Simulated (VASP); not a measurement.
All values below come from PBE GGA, VASP's PBE PAW potentials (set 64) (plane waves; VASP).

Input for VASP

### KPOINTS
```
Regular mesh
0
G
7 7 7
```

INCAR:
```
# general
SYSTEM=Be2C
PREC  =Accurate
ENCUT =520   # plane-wave cut-off (eV)
LREAL =.FALSE.
LASPH =.TRUE.   # aspherical one-centre terms

# electronic loop
EDIFF =1E-7
NELM  =100
ALGO  =Normal   # blocked Davidson

# smearing
ISMEAR=0   # Gaussian
SIGMA =0.05

# functional
GGA   =PE

# ions
IBRION=2   # conjugate gradients
NSW   =40   # most ionic steps
ISIF  =3
EDIFFG=-0.001

# output
LWAVE =.FALSE.
LCHARG=.FALSE.
```

### POSCAR
```
Be2C
1.0
  0.0000000000   2.2134000000   2.2134000000
  2.2134000000   0.0000000000   2.2134000000
  2.2134000000   2.2134000000   0.0000000000
Be C
2 1
Direct
  0.2341872233   0.2658127767   0.2884024578
  0.7500000000   0.7500000000   0.7500000000
  0.0000000000   0.0000000000   0.0000000000
```

POTCAR, in this order: Be C (PBE.64 set). Program: vasp_std.

Output of the run:

**OSZICAR**
```
       N       E                     dE             d eps       ncg     rms          rms(c)
DAV:   1     0.462904997594E+01    0.46290E+01   -0.39938E+03  2768   0.903E+02
DAV:   2    -0.179781743301E+02   -0.22607E+02   -0.21411E+02  4336   0.122E+02
DAV:   3    -0.183822901508E+02   -0.40412E+00   -0.40412E+00  3432   0.176E+01
DAV:   4    -0.183844759861E+02   -0.21858E-02   -0.21858E-02  4488   0.127E+00
DAV:   5    -0.183844772689E+02   -0.12828E-05   -0.12828E-05  3416   0.208E-02    0.520E+00
DAV:   6    -0.173805644199E+02    0.10039E+01   -0.43111E+00  2896   0.114E+01    0.203E+00
DAV:   7    -0.173345733173E+02    0.45991E-01   -0.12629E-01  4336   0.300E+00    0.121E+00
DAV:   8    -0.173254579398E+02    0.91154E-02   -0.12314E-02  3032   0.143E+00    0.146E-01
DAV:   9    -0.173254985253E+02   -0.40585E-04   -0.30208E-04  4856   0.172E-01    0.103E-01
DAV:  10    -0.173255318404E+02   -0.33315E-04   -0.15638E-04  3144   0.103E-01    0.126E-02
DAV:  11    -0.173255326191E+02   -0.77872E-06   -0.12603E-05  4000   0.283E-02    0.798E-03
DAV:  12    -0.173255338033E+02   -0.11841E-05   -0.13110E-06  2968   0.109E-02    0.105E-03
DAV:  13    -0.173255338802E+02   -0.76956E-07   -0.65296E-08  3472   0.246E-03
   1 F= -.17325534E+02 E0= -.17325534E+02  d E =-.173255E+02
       N       E                     dE             d eps       ncg     rms          rms(c)
DAV:   1    -0.174870905494E+02   -0.16156E+00   -0.41346E+00  2928   0.187E+01    0.121E+00
DAV:   2    -0.174453383134E+02    0.41752E-01   -0.17744E-01  4344   0.331E+00    0.424E-01
DAV:   3    -0.174421765086E+02    0.31618E-02   -0.20693E-02  3256   0.998E-01    0.115E-01
DAV:   4    -0.174419556220E+02    0.22089E-03   -0.15195E-03  3720   0.278E-01    0.500E-02
DAV:   5    -0.174419197987E+02    0.35823E-04   -0.26028E-04  3712   0.109E-01    0.157E-02
DAV:   6    -0.174419200284E+02   -0.22973E-06   -0.93667E-06  3168   0.291E-02    0.488E-03
DAV:   7    -0.174419196355E+02    0.39289E-06   -0.10703E-06  4080   0.748E-03    0.200E-03
DAV:   8    -0.174419196139E+02    0.21663E-07   -0.74755E-08  1896   0.210E-03
   2 F= -.17441920E+02 E0= -.17441920E+02  d E =-.116386E+00
       N       E                     dE             d eps       ncg     rms          rms(c)
DAV:   1    -0.174435626289E+02   -0.16430E-02   -0.49474E-02  2944   0.203E+00    0.132E-01
DAV:   2    -0.174430673343E+02    0.49529E-03   -0.20964E-03  4336   0.365E-01    0.472E-02
DAV:   3    -0.174430322841E+02    0.35050E-04   -0.26620E-04  3248   0.112E-01    0.125E-02
DAV:   4    -0.174430314470E+02    0.83709E-06   -0.20234E-05  3544   0.313E-02    0.598E-03
DAV:   5    -0.174430315641E+02   -0.11717E-06   -0.36740E-06  3624   0.129E-02    0.162E-03
DAV:   6    -0.174430317803E+02   -0.21614E-06   -0.11541E-07  2376   0.339E-03    0.569E-04
DAV:   7    -0.174430317546E+02    0.25712E-07   -0.12961E-08  1616   0.936E-04
   3 F= -.17443032E+02 E0= -.17443032E+02  d E =-.117498E+00
       N       E                     dE             d eps       ncg     rms          rms(c)
DAV:   1    -0.174579505901E+02   -0.14919E-01   -0.86252E-01  2768   0.806E+00    0.323E-01
DAV:   2    -0.174552374363E+02    0.27132E-02   -0.12164E-02  4952   0.111E+00    0.175E-01
DAV:   3    -0.174540907812E+02    0.11467E-02   -0.33714E-03  3904   0.415E-01    0.328E-02
DAV:   4    -0.174540700007E+02    0.20781E-04   -0.25654E-04  3944   0.128E-01    0.115E-02
DAV:   5    -0.174540679958E+02    0.20050E-05   -0.10549E-05  3824   0.253E-02    0.525E-03
DAV:   6    -0.174540674872E+02    0.50863E-06   -0.11334E-06  3632   0.910E-03    0.106E-03
DAV:   7    -0.174540674289E+02    0.58205E-07   -0.14219E-07  2584   0.304E-03
   4 F= -.17454067E+02 E0= -.17454067E+02  d E =-.110357E-01
       N       E                     dE             d eps       ncg     rms          rms(c)
DAV:   1    -0.174542247777E+02   -0.15729E-03   -0.10865E-02  2784   0.907E-01    0.364E-02
DAV:   2    -0.174541896687E+02    0.35109E-04   -0.15645E-04  4912   0.125E-01    0.195E-02
DAV:   3    -0.174541747828E+02    0.14886E-04   -0.39939E-05  3872   0.453E-02    0.373E-03
DAV:   4    -0.174541743879E+02    0.39485E-06   -0.29358E-06  4104   0.140E-02    0.121E-03
DAV:   5    -0.174541743209E+02    0.67034E-07   -0.93822E-08  2592   0.252E-03
   5 F= -.17454174E+02 E0= -.17454174E+02  d E =-.111426E-01
       N       E                     dE             d eps       ncg     rms          rms(c)
DAV:   1    -0.174547419390E+02   -0.56755E-03   -0.22450E-02  3328   0.135E+00    0.671E-02
DAV:   2    -0.174546217337E+02    0.12021E-03   -0.33712E-04  4920   0.173E-01    0.356E-02
DAV:   3    -0.174545753890E+02    0.46345E-04   -0.11577E-04  4048   0.771E-02    0.674E-03
DAV:   4    -0.174545743964E+02    0.99265E-06   -0.89216E-06  4000   0.246E-02    0.191E-03
DAV:   5    -0.174545743134E+02    0.82921E-07   -0.30155E-07  3512   0.439E-03
   6 F= -.17454574E+02 E0= -.17454574E+02  d E =-.399993E-03
       N       E                     dE             d eps       ncg     rms          rms(c)
DAV:   1    -0.174545757546E+02   -0.13582E-05   -0.62008E-05  3384   0.705E-02    0.349E-03
DAV:   2    -0.174545753935E+02    0.36101E-06   -0.92528E-07  4912   0.914E-03    0.186E-03
DAV:   3    -0.174545752152E+02    0.17832E-06   -0.31825E-07  3568   0.407E-03    0.351E-04
DAV:   4    -0.174545752013E+02    0.13945E-07   -0.23092E-08  1664   0.131E-03
   7 F= -.17454575E+02 E0= -.17454575E+02  d E =-.400880E-03
       N       E                     dE             d eps       ncg     rms          rms(c)
DAV:   1    -0.174545877112E+02   -0.12496E-04   -0.57162E-04  2768   0.215E-01    0.121E-02
DAV:   2    -0.174545838585E+02    0.38527E-05   -0.16654E-05  4856   0.358E-02    0.517E-03
DAV:   3    -0.174545834494E+02    0.40906E-06   -0.26151E-06  3696   0.110E-02    0.149E-03
DAV:   4    -0.174545835356E+02   -0.86175E-07   -0.31325E-07  3256   0.400E-03
   8 F= -.17454584E+02 E0= -.17454584E+02  d E =-.833432E-05
       N       E                     dE             d eps       ncg     rms          rms(c)
DAV:   1    -0.174545836111E+02   -0.16172E-06   -0.11390E-06  2768   0.917E-03    0.539E-04
DAV:   2    -0.174545835999E+02    0.11272E-07   -0.34464E-08  1416   0.172E-03
   9 F= -.17454584E+02 E0= -.17454584E+02  d E =-.839860E-05
       N       E                     dE             d eps       ncg     rms          rms(c)
DAV:   1    -0.174545836039E+02    0.72642E-08   -0.69527E-07  3344   0.762E-03    0.455E-04
DAV:   2    -0.174545835867E+02    0.17178E-07   -0.17403E-08  1424   0.112E-03
  10 F= -.17454584E+02 E0= -.17454584E+02  d E =-.838543E-05
       N       E                     dE             d eps       ncg     rms          rms(c)
DAV:   1    -0.174545840032E+02   -0.39935E-06   -0.17455E-05  2840   0.365E-02    0.175E-03
DAV:   2    -0.174545838888E+02    0.11447E-06   -0.33726E-07  5088   0.553E-03    0.858E-04
DAV:   3    -0.174545838242E+02    0.64571E-07   -0.67230E-08  1688   0.184E-03
  11 F= -.17454584E+02 E0= -.17454584E+02  d E =-.237493E-06
```

OUTCAR:
```
------------------------ aborting loop because EDIFF is reached ----------------------------------------
  FORCE on cell =-STRESS in cart. coord.  units (eV):
  Direction    XX          YY          ZZ          XY          YZ          ZX
  --------------------------------------------------------------------------------------
  Total        0.0000881     -0.0003014     -0.0003633     -0.0005953      0.0000792     -0.0000570
  in kB        0.0069521     -0.0237770     -0.0286584     -0.0469652      0.0062456     -0.0044935
  external PRESSURE =      -0.0151611 kB  Pullay stress =       0.0000000 kB
  volume of cell :       20.31
      direct lattice vectors                 reciprocal lattice vectors
     0.000012381  2.165469832  2.165476809    -0.230900987  0.230897964  0.230896162
     2.165456646  0.000018568  2.165483334     0.230899029 -0.230898531  0.230896467
     2.165475473  2.165491985  0.000011845     0.230896645  0.230895203 -0.230895780
  FREE ENERGIE OF THE ION-ELECTRON SYSTEM (eV)
  ---------------------------------------------------
  free  energy   TOTEN  =       -17.4545838242 eV

  energy  without entropy=      -17.4545838242  energy(sigma->0) =      -17.45458382

 reached required accuracy - stopping structural energy minimisation
```
(Selected blocks of OUTCAR.)

### CONTCAR
```
Be2C
   1.00000000000000
     0.0000123808024586    2.1654698324939647    2.1654768087146281
     2.1654566464970513    0.0000185681200564    2.1654833343517605
     2.1654754734697095    2.1654919851565495    0.0000118446133023
  Be              C
     2     1
Direct
     0.2447326726442526    0.2552747822899632    0.2627991099536505
     0.7447261268542432    0.7552676704104221    0.7628009648076753
     0.9947284238015017    0.0052703239996173    0.0128023830386709
```

Energy and stress use the plane-wave basis of the starting cell.

The compound is Be2C in the antifluorite structure. In the starting cell atoms are displaced from their ideal sites. This run relaxes it.
